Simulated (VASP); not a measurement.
OSZICAR of a VASP run on Dy (hcp):

**OSZICAR**
```
       N       E                     dE             d eps       ncg     rms          rms(c)
DAV:   1     0.755096850238E+02    0.75510E+02   -0.91125E+03  1976   0.131E+03
DAV:   2     0.153932355498E+02   -0.60116E+02   -0.58859E+02  1996   0.324E+02
DAV:   3     0.121320277281E+02   -0.32612E+01   -0.30864E+01  2742   0.439E+01
DAV:   4     0.120116222690E+02   -0.12041E+00   -0.11795E+00  2407   0.849E+00
DAV:   5     0.120073850857E+02   -0.42372E-02   -0.42312E-02  2831   0.128E+00    0.350E+01
DAV:   6     0.169146342010E+02    0.49072E+01   -0.49848E+00  1976   0.252E+01    0.148E+01
DAV:   7     0.187074862224E+02    0.17929E+01   -0.17272E+00  2502   0.144E+01    0.755E-01
DAV:   8     0.183482143041E+02   -0.35927E+00   -0.24981E-01  2356   0.579E+00    0.172E+00
DAV:   9     0.184434969776E+02    0.95283E-01   -0.17846E-01  2031   0.442E+00    0.190E+00
DAV:  10     0.183540004357E+02   -0.89497E-01   -0.38888E-02  1996   0.248E+00    0.123E+00
DAV:  11     0.183281503613E+02   -0.25850E-01   -0.36557E-02  1976   0.257E+00    0.787E-02
DAV:  12     0.183296233580E+02    0.14730E-02   -0.44717E-03  2196   0.785E-01    0.791E-02
DAV:  13     0.183276730824E+02   -0.19503E-02   -0.87825E-04  2071   0.370E-01    0.447E-02
DAV:  14     0.183275060126E+02   -0.16707E-03   -0.10433E-02  1986   0.107E+00    0.112E-01
DAV:  15     0.183269239858E+02   -0.58203E-03   -0.83887E-04  2036   0.368E-01    0.464E-02
DAV:  16     0.183269241038E+02    0.11801E-06   -0.12431E-05  2879   0.358E-02    0.350E-02
DAV:  17     0.183268766452E+02   -0.47459E-04   -0.34252E-05  2106   0.779E-02    0.413E-02
DAV:  18     0.183268511228E+02   -0.25522E-04   -0.16967E-05  2056   0.410E-02    0.190E-02
DAV:  19     0.183267985251E+02   -0.52598E-04   -0.57462E-05  2011   0.825E-02    0.615E-03
DAV:  20     0.183267941047E+02   -0.44204E-05   -0.39376E-06  2131   0.201E-02    0.458E-03
DAV:  21     0.183267937582E+02   -0.34643E-06   -0.60067E-07  2576   0.890E-03    0.534E-03
DAV:  22     0.183267924444E+02   -0.13139E-05   -0.40692E-06  2046   0.215E-02    0.838E-04
DAV:  23     0.183267924728E+02    0.28389E-07   -0.78187E-07  2086   0.924E-03
   1 F= 0.18326792E+02 E0= 0.18326815E+02  d E =0.183268E+02
       N       E                     dE             d eps       ncg     rms          rms(c)
DAV:   1     0.183196958689E+02   -0.70966E-02   -0.33523E-01  1976   0.446E+00    0.378E-01
DAV:   2     0.183239202029E+02    0.42243E-02   -0.66711E-03  2636   0.937E-01    0.217E-01
DAV:   3     0.183239820736E+02    0.61871E-04   -0.39767E-03  2016   0.459E-01    0.165E-01
DAV:   4     0.183252504056E+02    0.12683E-02   -0.13835E-03  1996   0.492E-01    0.434E-02
DAV:   5     0.183239354101E+02   -0.13150E-02   -0.10514E-03  1976   0.403E-01    0.203E-02
DAV:   6     0.183239284205E+02   -0.69896E-05   -0.70096E-05  2972   0.946E-02    0.942E-03
DAV:   7     0.183239254147E+02   -0.30058E-05   -0.80369E-06  2101   0.294E-02    0.236E-03
DAV:   8     0.183239271113E+02    0.16966E-05   -0.47959E-06  2076   0.245E-02    0.574E-03
DAV:   9     0.183239257805E+02   -0.13308E-05   -0.21030E-06  2041   0.161E-02    0.875E-04
DAV:  10     0.183239259567E+02    0.17619E-06   -0.51077E-08  1438   0.212E-03    0.589E-04
DAV:  11     0.183239258279E+02   -0.12878E-06   -0.51178E-09  1128   0.108E-03    0.482E-04
DAV:  12     0.183239257354E+02   -0.92525E-07   -0.20020E-08  1063   0.157E-03
   2 F= 0.18323926E+02 E0= 0.18323932E+02  d E =-.286674E-02
       N       E                     dE             d eps       ncg     rms          rms(c)
DAV:   1     0.183212981096E+02   -0.26277E-02   -0.15894E-01  1976   0.307E+00    0.260E-01
DAV:   2     0.183233427311E+02    0.20446E-02   -0.31707E-03  2616   0.647E-01    0.152E-01
DAV:   3     0.183233716614E+02    0.28930E-04   -0.18489E-03  2016   0.312E-01    0.121E-01
DAV:   4     0.183240086110E+02    0.63695E-03   -0.63508E-04  1996   0.338E-01    0.315E-02
DAV:   5     0.183233537434E+02   -0.65487E-03   -0.52145E-04  1986   0.286E-01    0.136E-02
DAV:   6     0.183233506763E+02   -0.30671E-05   -0.33261E-05  2969   0.645E-02    0.648E-03
DAV:   7     0.183233493489E+02   -0.13274E-05   -0.30267E-06  2121   0.181E-02    0.118E-03
DAV:   8     0.183233504685E+02    0.11196E-05   -0.21570E-06  2076   0.167E-02    0.422E-03
DAV:   9     0.183233496901E+02   -0.77843E-06   -0.97095E-07  2036   0.110E-02    0.446E-04
DAV:  10     0.183233497536E+02    0.63505E-07   -0.15933E-08  1198   0.136E-03
   3 F= 0.18323350E+02 E0= 0.18323534E+02  d E =-.344272E-02
```

**Question.** Which electronic solver shows in the log?

**Answer.** It is blocked Davidson (ALGO = Normal, or the opening steps of other solvers). The INCAR had ALGO = Normal.

**Question.** Can the final energy be trusted as converged?

**Answer.** The run converged. It stopped with EDIFF = 1E-7, NELM = 100, NSW = 30 and EDIFFG = -0.01 after 3 ionic steps (MS2 meta-GGA, plane waves, VASP's PBE PAW potentials (set 64)). The 4f electrons are frozen in the core of the lanthanide potential, so the 4f levels and their magnetism are missing from this metal.

The compound is Dy in the hcp structure. This cell is one point of a volume scan, at 0.97 of the reference volume. Symmetry was kept, so distortions that lower it aren't found.
